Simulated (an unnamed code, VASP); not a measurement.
TeWSe in VASP and in the unnamed code

```
Se W Te
1.0
     3.41127    0.00000    0.00000
    -1.70564    2.95425    0.00000
     0.00000    0.00000   25.32000
Se W Te
1 1 1
Direct
  0.00000 0.00000 0.56611
  0.33333 0.66667 0.62944
  0.00000 0.00000 0.70257
```

Alike in both runs: task single point; functional PBEsol; k mesh 12 × 12 × 1; occupations gaussian, width 0.04 eV; no spin polarisation.

|  | VASP | unnamed code |
| --- | --- | --- |
| version | VASP 6.6.1 | unnamed code |
| potentials or method | VASP PAW PBE potentials, release 64 (Se, W_sv, Te) | scalar-relativistic, plane waves, PAW |
| plane-wave cutoff (eV) | 520 | 420 |
| valence electrons in the cell | 26 | 46 |

```tsv
	VASP	unnamed code	unnamed code less VASP
gap on the k mesh at the Fermi level (eV)	1.37	1.38	+0.005
least direct gap on the mesh (eV)	1.37	1.38	+0.005
rms of the force components (eV/Å)	0.054	0.031	-0.0225
```

Atom by atom the forces differ by 0.023 eV/Å (rms over components). With one functional, cell and mesh, what is left measures potentials, basis and numerics. The two sets of potentials don't hold the same shells in valence. The unnamed code warned: «pseudo_functional_mismatch».

Caveats: the PAW data sets were made with another functional, which shifts forces and pressure a little (VASP); spin-orbit coupling is left out, which moves the levels of the heavy elements.

How long it took:

- unnamed code: 6.4 s of wall time on 2 threads of an Intel Xeon 6975P-C (Granite Rapids), started by `dft run input.yaml --threads 2 --pin off --max-ram 5120MiB --backend cpu --events-out ev --progress --plain --runs-dir out`.

Each time is that of a single run on a shared host, so it is rough. A run may also have computed things that aren't shown. The unnamed code was a development build. These times show the scale of the cost.
